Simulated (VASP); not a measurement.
Level of theory: PBE GGA + U (Dudarev), VASP's PBE PAW potentials (set 64) (plane waves; VASP).

VASP input:

### POSCAR
```
Te2Mo
1
    0.0000000000     3.3536250000     3.3536250000
    3.3536250000     0.0000000000     3.3536250000
    3.3536250000     3.3536250000     0.0000000000
Mo Te
1 2
Direct
  0.0000000000   0.0000000000   0.0000000000
  0.2500000000   0.2500000000   0.2500000000
  0.7500000000   0.7500000000   0.7500000000
```

INCAR:
```
! general
SYSTEM   =Te2Mo
PREC     =Accurate
ENCUT    =400
LREAL    =.FALSE.
LASPH    =.TRUE.   ! aspherical one-centre terms

! electronic loop
EDIFF    =1E-6
NELM     =100   ! most electronic steps
ALGO     =Normal
LMAXMIX  =4   ! l cut-off of mixed one-centre charges

! smearing
ISMEAR   =0   ! Gaussian
SIGMA    =0.05   ! width (eV)

! functional
GGA      =PE   ! PBE

! DFT+U
LDAU     =.TRUE.
LDAUTYPE =2
LDAUL    =2 -1
LDAUU    =8.0 0
LDAUJ    =0 0
LDAUPRINT=1

! ions
ISIF     =2

! output
LWAVE    =.FALSE.
LCHARG   =.FALSE.
LORBIT   =10
```

**KPOINTS**
```
kpoints
0
Gamma
  5 5 5
0 0 0
```

POTCAR, in this order: Mo_sv Te (PBE.64 set). Program: vasp_std.

Output

OSZICAR:
```
       N       E                     dE             d eps       ncg     rms          rms(c)
DAV:   1     0.130168893350E+03    0.13017E+03   -0.11261E+04   412   0.114E+03
DAV:   2    -0.284557820373E+01   -0.13301E+03   -0.13169E+03   456   0.261E+02
DAV:   3    -0.751837858027E+01   -0.46728E+01   -0.46078E+01   388   0.428E+01
DAV:   4    -0.767416157559E+01   -0.15578E+00   -0.15471E+00   526   0.671E+00
DAV:   5    -0.767553261285E+01   -0.13710E-02   -0.13708E-02   445   0.645E-01    0.138E+01
DAV:   6    -0.759651283830E+01    0.79020E-01   -0.17266E+01   417   0.192E+01    0.691E+00
DAV:   7    -0.707761846531E+01    0.51889E+00   -0.37870E+00   387   0.109E+01    0.388E+00
DAV:   8    -0.725363292022E+01   -0.17601E+00   -0.54001E-01   456   0.310E+00    0.180E+00
DAV:   9    -0.737281033876E+01   -0.11918E+00   -0.23009E-01   418   0.165E+00    0.150E+00
DAV:  10    -0.735321123351E+01    0.19599E-01   -0.61204E-03   410   0.412E-01    0.156E+00
DAV:  11    -0.772858705147E+01   -0.37538E+00   -0.13250E+00   475   0.414E+00    0.129E+00
DAV:  12    -0.805411225127E+01   -0.32553E+00   -0.21898E+00   451   0.586E+00    0.138E+00
DAV:  13    -0.804175621605E+01    0.12356E-01   -0.55682E-02   377   0.113E+00    0.137E+00
DAV:  14    -0.802685177845E+01    0.14904E-01   -0.32967E-02   435   0.120E+00    0.204E+00
DAV:  15    -0.807929369770E+01   -0.52442E-01   -0.81692E-01   435   0.526E+00    0.125E+00
DAV:  16    -0.808198237706E+01   -0.26887E-02   -0.24193E-02   370   0.803E-01    0.856E-01
DAV:  17    -0.808143066793E+01    0.55171E-03   -0.66776E-03   437   0.545E-01    0.283E-01
DAV:  18    -0.807972662880E+01    0.17040E-02   -0.57512E-03   421   0.446E-01    0.149E-01
DAV:  19    -0.808147012770E+01   -0.17435E-02   -0.66719E-03   435   0.443E-01    0.742E-02
DAV:  20    -0.808113763115E+01    0.33250E-03   -0.14259E-03   420   0.219E-01    0.838E-02
DAV:  21    -0.808125465832E+01   -0.11703E-03   -0.53954E-05   373   0.419E-02    0.809E-02
DAV:  22    -0.808147001658E+01   -0.21536E-03   -0.12971E-03   427   0.196E-01    0.100E-02
DAV:  23    -0.808147258772E+01   -0.25711E-05   -0.29026E-05   372   0.306E-02    0.841E-03
DAV:  24    -0.808147241455E+01    0.17317E-06   -0.23268E-07   254   0.289E-03
   1 F= -.80814724E+01 E0= -.80765171E+01  d E =-.991062E-02
```

**OUTCAR**
```
------------------------ aborting loop because EDIFF is reached ----------------------------------------
  FORCE on cell =-STRESS in cart. coord.  units (eV):
  Direction    XX          YY          ZZ          XY          YZ          ZX
  --------------------------------------------------------------------------------------
  Total        4.2235626      4.2235626      4.2235626      0.0000000      0.0000000     -0.0000000
  in kB       89.7048709     89.7048709     89.7048709      0.0000000      0.0000000     -0.0000000
  external PRESSURE =      89.7048709 kB  Pullay stress =       0.0000000 kB
  volume of cell :       75.44
      direct lattice vectors                 reciprocal lattice vectors
     0.000000000  3.353625000  3.353625000    -0.149092400  0.149092400  0.149092400
     3.353625000  0.000000000  3.353625000     0.149092400 -0.149092400  0.149092400
     3.353625000  3.353625000  0.000000000     0.149092400  0.149092400 -0.149092400
 POSITION                                       TOTAL-FORCE (eV/Angst)
 -----------------------------------------------------------------------------------
      0.00000      0.00000      0.00000         0.000000      0.000000      0.000000
      1.67681      1.67681      1.67681        -0.000000     -0.000000     -0.000000
      5.03044      5.03044      5.03044        -0.000000      0.000000      0.000000
 -----------------------------------------------------------------------------------
    total drift:                                0.000000     -0.000000      0.000000
  FREE ENERGIE OF THE ION-ELECTRON SYSTEM (eV)
  ---------------------------------------------------
  free  energy   TOTEN  =        -8.0814724146 eV

  energy  without entropy=       -8.0715617926  energy(sigma->0) =       -8.07651710

 total charge

# of ion       s       p       d       tot
------------------------------------------
    1        2.237   6.102   3.992  12.330
    2        1.396   1.942   0.059   3.397
    3        1.396   1.942   0.059   3.397
--------------------------------------------------
tot          5.029   9.985   4.109  19.123
```
(Selected blocks of OUTCAR.)

The structure was generated: Te2Mo was put into the fluorite type (Fm-3m), which need not be its known phase. The cell was not relaxed at this level. The run is not spin-polarised, so a magnetic state, which so large a U on Mo's open d shell may favour, was not tried. The k-mesh is coarse (spacing up to 0.32 per Å, 2π included), so the numbers may not be converged in it. The run is one of a series of settings (LDAU = .TRUE., LDAUJ = 0 0, LDAUL = 2 -1, LDAUTYPE = 2, LDAUU = 8.0 0 against the base run), some of them coarse on purpose.
